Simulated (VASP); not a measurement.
# TeS3 (Pm-3m) in VASP: relaxation of cell and atoms with r2SCAN

Aim: the relaxation of cell and atoms of TeS3 with r2SCAN.

Program: VASP 6.6.1. These are calculated values, not measurements. Logs are shortened: lines on timing, memory, paths and dates and some standing lists are left out, and cuts for length are marked.

## 1. The cell of the first run

It takes space group Pm-3m (No. 221, cubic). Conventional cell: a = 4.217 Å, b = 4.217 Å, c = 4.217 Å, α = 90.00°, β = 90.00°, γ = 90.00°. Within 3.9 Å of Te (site symmetry m-3m) lie 12 S at 2.98 Å. S (site symmetry 4/mmm) has 4 Te at 2.98 Å and 8 S at 2.98 Å within 3.9 Å.

## 2. Relaxation of cell and atoms, r2SCAN

File POSCAR:

```
TeS3
1.0
    4.2169548138      0.0000000000      0.0000000000
    0.0000000000      4.2169548138      0.0000000000
    0.0000000000      0.0000000000      4.2169548138
Te S
1 3
Direct
    0.0000000000      0.0000000000      0.0000000000
    0.0000000000      0.5000000000      0.5000000000
    0.5000000000      0.0000000000      0.5000000000
    0.5000000000      0.5000000000      0.0000000000
```

File INCAR.step1:

```
ALGO     = Normal         # electronic algorithm
EDIFF    = 1E-4           # SCF threshold, eV
ENCUT    = 600            # plane-wave cutoff, eV
GGA      = PE             # functional
ISMEAR   = 0              # smearing method
LASPH    = True           # aspherical terms in the spheres
LCHARG   = False          # write CHGCAR
LREAL    = False          # projectors in reciprocal space
LWAVE    = True           # write WAVECAR
NELM     = 100            # most SCF steps
PREC     = Accurate       # precision mode
SIGMA    = 0.1            # smearing width, eV
```

File INCAR.step2:

```
ALGO     = Normal         # electronic algorithm
EDIFF    = 1E-7           # SCF threshold, eV
EDIFFG   = -0.01          # ionic threshold
ENCUT    = 600            # plane-wave cutoff, eV
IBRION   = 2              # ionic algorithm
ISIF     = 3              # what is computed and relaxed
ISMEAR   = 0              # smearing method
ISTART   = 1            
LASPH    = True           # aspherical terms in the spheres
LCHARG   = False          # write CHGCAR
LMIXTAU  = True         
LREAL    = False          # projectors in reciprocal space
LWAVE    = False          # write WAVECAR
METAGGA  = R2SCAN         # meta-GGA
NELM     = 100            # most SCF steps
NSW      = 100            # ionic steps
PREC     = Accurate       # precision mode
SIGMA    = 0.1            # smearing width, eV
```

File KPOINTS:

```
k-points
0
Gamma
  12 12 12
```

Potentials or basis: VASP PAW PBE potentials, release 64 (Te, S).

On the command line:

```sh
$ cat potpaw_PBE.64/Te/POTCAR potpaw_PBE.64/S/POTCAR > POTCAR
$ cp INCAR.step1 INCAR
$ mpirun -np 1 vasp_std > vasp.out
$ cp INCAR.step2 INCAR
$ mpirun -np 1 vasp_std > vasp.out
```

OUTCAR:

```text
EDIFF = 1E-7
   EDIFFG = -0.01
   ENCUT = 600
   IBRION = 2
   ISIF = 3
   ISMEAR = 0
   ISTART = 1
   LASPH = True
   LREAL = False
   METAGGA = R2SCAN
   NELM = 100
   NSW = 100
   PREC = Accurate

 ion  position               nearest neighbor table
   1  0.000  0.000  0.000-   2 2.98   3 2.98   4 2.98   2 2.98   3 2.98   2 2.98   4 2.98   2 2.98
                             3 2.98   4 2.98   3 2.98   4 2.98
   2  0.000  0.500  0.500-   1 2.98   1 2.98   1 2.98   1 2.98
   3  0.500  0.000  0.500-   1 2.98   1 2.98   1 2.98   1 2.98
   4  0.500  0.500  0.000-   1 2.98   1 2.98   1 2.98   1 2.98

  LATTYP: Found a simple cubic cell.
 ALAT       =     4.2169548138

  Lattice vectors:

 A1 = (   4.2169548138,   0.0000000000,   0.0000000000)
 A2 = (   0.0000000000,   4.2169548138,   0.0000000000)
 A3 = (   0.0000000000,   0.0000000000,   4.2169548138)

Analysis of symmetry for initial positions (statically):
=====================================================================
 Subroutine PRICEL returns:
 Original cell was already a primitive cell.

 Routine SETGRP: Setting up the symmetry group for a
 simple cubic supercell.

 Subroutine GETGRP returns: Found 48 space group operations
 (whereof 48 operations were pure point group operations)
 out of a pool of 48 trial point group operations.

The static configuration has the point symmetry O_h .

Analysis of symmetry for dynamics (positions and initial velocities):
=====================================================================
 Subroutine PRICEL returns:
 Original cell was already a primitive cell.

 Routine SETGRP: Setting up the symmetry group for a
 simple cubic supercell.

 Subroutine GETGRP returns: Found 48 space group operations
 (whereof 48 operations were pure point group operations)
 out of a pool of 48 trial point group operations.

The dynamic configuration has the point symmetry O_h .

 Subroutine INISYM returns: Found 48 space group operations
 (whereof 48 operations are pure point group operations),
 and found     1 'primitive' translations

----------------------------------------------------------------------------------------

                                     Primitive cell

  volume of cell :      74.9889

  direct lattice vectors                    reciprocal lattice vectors
     4.216954814  0.000000000  0.000000000     0.237137945  0.000000000  0.000000000
     0.000000000  4.216954814  0.000000000     0.000000000  0.237137945  0.000000000
     0.000000000  0.000000000  4.216954814     0.000000000  0.000000000  0.237137945

  length of vectors
     4.216954814  4.216954814  4.216954814     0.237137945  0.237137945  0.237137945

  position of ions in fractional coordinates (direct lattice)
     0.000000000  0.000000000  0.000000000
     0.000000000  0.500000000  0.500000000
     0.500000000  0.000000000  0.500000000
     0.500000000  0.500000000  0.000000000

  ion indices of the primitive-cell ions
   primitive index   ion index
                 1           1
                 2           2
                 3           3
                 4           4

----------------------------------------------------------------------------------------

 KPOINTS: k-points

Automatic generation of k-mesh.
 Grid dimensions read from file:
 generate k-points for:   12   12   12

 Generating k-lattice:

  Cartesian coordinates                     Fractional coordinates (reciprocal lattice)
     0.019761495  0.000000000  0.000000000     0.083333333  0.000000000  0.000000000
     0.000000000  0.019761495  0.000000000     0.000000000  0.083333333  0.000000000
     0.000000000  0.000000000  0.019761495     0.000000000  0.000000000  0.083333333

  Length of vectors
     0.019761495  0.019761495  0.019761495

  Shift w.r.t. Gamma in fractional coordinates (k-lattice)
     0.000000000  0.000000000  0.000000000

 Subroutine IBZKPT returns following result:
 ===========================================

 Found     84 irreducible k-points:

 Following reciprocal coordinates:
            Coordinates               Weight
  0.000000  0.000000  0.000000      1.000000
  0.083333  0.000000  0.000000      6.000000
  0.166667  0.000000  0.000000      6.000000
  0.250000  0.000000  0.000000      6.000000
  0.333333  0.000000  0.000000      6.000000
  0.416667  0.000000  0.000000      6.000000
[... 16 lines left out ...]
  0.333333  0.333333  0.000000     12.000000
  0.416667  0.333333  0.000000     24.000000
 [... further k-points ...]
   k-points           NKPTS =     84   k-points in BZ     NKDIM =     84   number of bands    NBANDS=     16
   number of dos      NEDOS =    301   number of ions     NIONS =      4
   total plane-waves  NPLWV =  46656
   dimension x,y,z NGX =    36 NGY =   36 NGZ =   36
   dimension x,y,z NGXF=    72 NGYF=   72 NGZF=   72
   ions per type =               1   3
   NGX,Y,Z   is equivalent  to a cutoff of  14.19, 14.19, 14.19 a.u.
   NGXF,Y,Z  is equivalent  to a cutoff of  28.38, 28.38, 28.38 a.u.
 SYSTEM =  unknown system
   PREC   = accura    normal or accurate (medium, high low for compatibility)
   ISTART =      1    job   : 0-new  1-cont  2-samecut
   ICHARG =      0    charge: 1-file 2-atom 10-const
   ISPIN  =      1    spin polarized calculation?
   LNONCOLLINEAR =      F non collinear calculations
   LSORBIT =      F    spin-orbit coupling
   LASPH  =      T    aspherical Exc in radial PAW
   ENCUT  =  600.0 eV  44.10 Ry    6.64 a.u.   8.42  8.42  8.42*2*pi/ulx,y,z
   NELM   =    100;   NELMIN=  2; NELMDL=  0     # of ELM steps
   EDIFF  = 0.1E-06   stopping-criterion for ELM
   LREAL  =      F    real-space projection
   EDIFFG = -.1E-01   stopping-criterion for IOM
   NSW    =    100    number of steps for IOM
   IBRION =      2    ionic relax: 0-MD 1-quasi-New 2-CG
   NFREE  =      1    steps in history (QN), initial steepest desc. (CG)
   ISIF   =      3    stress and relaxation
   ISYM   =      2    0-nonsym 1-usesym 2-fastsym
   POTIM  = 0.5000    time-step for ionic-motion
   TEBEG  =    0.0;   TEEND  =   0.0 temperature during run
   PSTRESS=    0.0 pullay stress
   NELECT =      24.0000    total number of electrons
   NUPDOWN=      -1.0000    fix difference up-down
   EMIN   =  10.00;   EMAX   =-10.00  energy-range for DOS
   EFERMI =   0.00;   METHOD = LEGACY
   ISMEAR =     0;   SIGMA  =   0.10  broadening in eV -4-tet -1-fermi 0-gaus
   EFERMI_NEDOS =   21; number of points for ismear=-14 and -15
   IALGO  =     38    algorithm
   IMIX   =      4    mixing-type and parameters
     AMIX     =   0.40;   BMIX     =  1.00
     AMIX_MAG =   1.60;   BMIX_MAG =  1.00
  volume/ion in A,a.u.               =      18.75       126.51
  Fermi-wavevector in a.u.,A,eV,Ry     =   1.119815  2.116144 17.061512  1.253986
  Thomas-Fermi vector in A             =   2.256457
   LORBIT       =      0    0 simple, 1 ext, 2 COOP (PROOUT), +10 PAW based schemes
   METAGGA = R2SCAN    functional components
   LHFCALC =     F    Hartree Fock is set to
   AEXX    =    0.0000 exact exchange contribution
   IVDW    =     0    specifies the selected vdW correction
   LEPSILON=     F    determine dielectric tensor
   LRPA    =     F    only Hartree local field effects (RPA)
 conjugate gradient relaxation of ions
 non-spin polarized calculation
 Gauss-broadening in eV      SIGMA  =   0.10
  energy-cutoff  :      600.00
  volume of cell :       74.99
 maximum number of plane-waves:      2522
 NGX is ok and might be reduce to    36
   NGX = 17   NGY = 17   NGZ = 17

 number of electron      24.0000001 magnetization

 Free energy of the ion-electron system (eV)
  ---------------------------------------------------
  ext. energy  EPLUGINS =         0.00000000
  ---------------------------------------------------
  free energy    TOTEN  =       -45.15163421 eV

  energy without entropy =      -45.13201242  energy(sigma->0) =      -45.14182332

 E-fermi :   7.5256     XC(G=0): -11.3847

 val. band max:        7.5243847933   @ k =   0.4167   0.3333   0.0833
 cond. band min:       7.5382408489   @ k =   0.3333   0.2500   0.0000
 fundamental gap:      0.0138560556
 Fermi energy:         7.5256118101

 k-point     1 :       0.0000    0.0000    0.0000
  band No.  band energies     occupation
      1      -9.0006      2.00000
      2      -4.1803      2.00000
      3      -4.1803      2.00000
      4      -2.3313      2.00000
      5       1.2810      2.00000
      6       1.2810      2.00000
[... 8 lines left out ...]
     15      11.1137      0.00000
     16      11.1137      0.00000

 k-point     2 :       0.0833    0.0000    0.0000
  band No.  band energies     occupation
      1      -8.9485      2.00000
      2      -4.3056      2.00000
      3      -4.1712      2.00000
      4      -2.4434      2.00000
      5       1.3356      2.00000
      6       1.3356      2.00000
[... 8 lines left out ...]
     15      10.9556      0.00000
     16      10.9556      0.00000

 k-point     3 :       0.1667    0.0000    0.0000
  band No.  band energies     occupation
      1      -8.7926      2.00000
      2      -4.6854      2.00000
      3      -4.1459      2.00000
      4      -2.6257      2.00000
      5       1.4985      2.00000
      6       1.4985      2.00000
[... 8 lines left out ...]
     15      10.5700      0.00000
     16      10.5700      0.00000

 k-point     4 :       0.2500    0.0000    0.0000
  band No.  band energies     occupation
      1      -8.5346      2.00000
      2      -5.2621      2.00000
      3      -4.1108      2.00000
      4      -2.7266      2.00000
      5       1.7678      2.00000
      6       1.7678      2.00000
[... 8 lines left out ...]
     15      10.0769      0.00000
     16      10.0769      0.00000
[... 324 lines left out ...]
 k-point    22 :       0.5000    0.2500    0.0000
  band No.  band energies     occupation
      1      -6.8359      2.00000
      2      -6.7399      2.00000
      3      -4.5978      2.00000
      4      -3.6360      2.00000
      5       2.6856      2.00000
      6       2.8031      2.00000
[... 8 lines left out ...]
     15       9.0769      0.00000
     16       9.5506      0.00000

 k-point    23 :       0.3333    0.3333    0.0000
  band No.  band energies     occupation
      1      -7.4005      2.00000
      2      -5.5615      2.00000
      3      -5.1423      2.00000
      4      -3.7653      2.00000
      5       2.7877      2.00000
      6       2.9884      2.00000
[... 8 lines left out ...]
     15       8.1949      0.00000
     16      10.5976      0.00000

 k-point    24 :       0.4167    0.3333    0.0000
  band No.  band energies     occupation
      1      -6.9836      2.00000
      2      -5.9656      2.00000
      3      -5.0731      2.00000
      4      -4.0318      2.00000
      5       2.7173      2.00000
      6       2.9761      2.00000
[... 8 lines left out ...]
     15       8.9137      0.00000
     16      10.2942      0.00000

 [... further k-points ...]

------------------------ aborting loop because EDIFF is reached ----------------------------------------

  FORCE on cell =-STRESS in cart. coord.  units (eV):
  Direction    XX          YY          ZZ          XY          YZ          ZX
  --------------------------------------------------------------------------------------
  -------------------------------------------------------------------------------------
  Total        0.0240527      0.0240527      0.0240527      0.0000000     -0.0000000     -0.0000000
  in kB        0.5138992      0.5138992      0.5138992      0.0000000     -0.0000000     -0.0000000
  external PRESSURE =       0.5138992 kB  Pullay stress =       0.0000000 kB

 VOLUME and BASIS-vectors are now :
 -----------------------------------------------------------------------------
  energy-cutoff  :      600.00
  volume of cell :       74.99
      direct lattice vectors                 reciprocal lattice vectors
     4.216954814  0.000000000  0.000000000     0.237137945  0.000000000  0.000000000
     0.000000000  4.216954814  0.000000000     0.000000000  0.237137945  0.000000000
     0.000000000  0.000000000  4.216954814     0.000000000  0.000000000  0.237137945

 POSITION                                       TOTAL-FORCE (eV/Angst)
 -----------------------------------------------------------------------------------
      0.00000      0.00000      0.00000         0.000000      0.000000      0.000000
      0.00000      2.10848      2.10848         0.000000      0.000000      0.000000
      2.10848      0.00000      2.10848         0.000000      0.000000      0.000000
      2.10848      2.10848      0.00000         0.000000      0.000000      0.000000
 -----------------------------------------------------------------------------------
    total drift:                                0.000000      0.000000      0.000000

  FREE ENERGIE OF THE ION-ELECTRON SYSTEM (eV)
  ---------------------------------------------------
  free  energy   TOTEN  =       -45.1516342144 eV

  energy  without entropy=      -45.1320124207  energy(sigma->0) =      -45.14182332

 reached required accuracy - stopping structural energy minimisation
```

Wall time 8.1 min (1 thread of Intel Xeon 8259CL, shared host); peak memory 0.29 GiB.

Results:

```yaml
Free_energy: -45.1516 eV
Pressure_after_relaxing: 0.1 GPa
Band_gap_on_the_k_mesh: zero (bands 12 and 13 overlap by 1.88 eV)
```

Final structure:
```
CELL_PARAMETERS angstrom
4.21695 0.00000 0.00000
0.00000 4.21695 0.00000
0.00000 0.00000 4.21695
ATOMIC_POSITIONS crystal
Te 0.00000 0.00000 0.00000
S 0.00000 0.50000 0.50000
S 0.50000 0.00000 0.50000
S 0.50000 0.50000 0.00000
```

Levels at points of the mesh, in eV from the Fermi level:
```tsv
k point	band 10	band 11	band 12	band 13	band 14	band 15
(0.00, 0.00, 0.00)	-1.41	-0.40	-0.40	-0.40	3.59	3.59
(0.50, 0.00, 0.00)	-2.04	-0.90	-0.89	0.25	0.25	1.36
(0.50, 0.50, 0.00)	-2.80	-2.34	-2.04	0.84	1.20	2.58
(0.50, 0.50, 0.50)	0.92	0.92	1.35	1.35	3.49	3.49
```

Caveat: the relaxation stopped at its first step, so nothing moved; the PAW data sets were made with another functional, which shifts forces and pressure a little; spin-orbit coupling is left out, which moves the levels of the heavy elements.
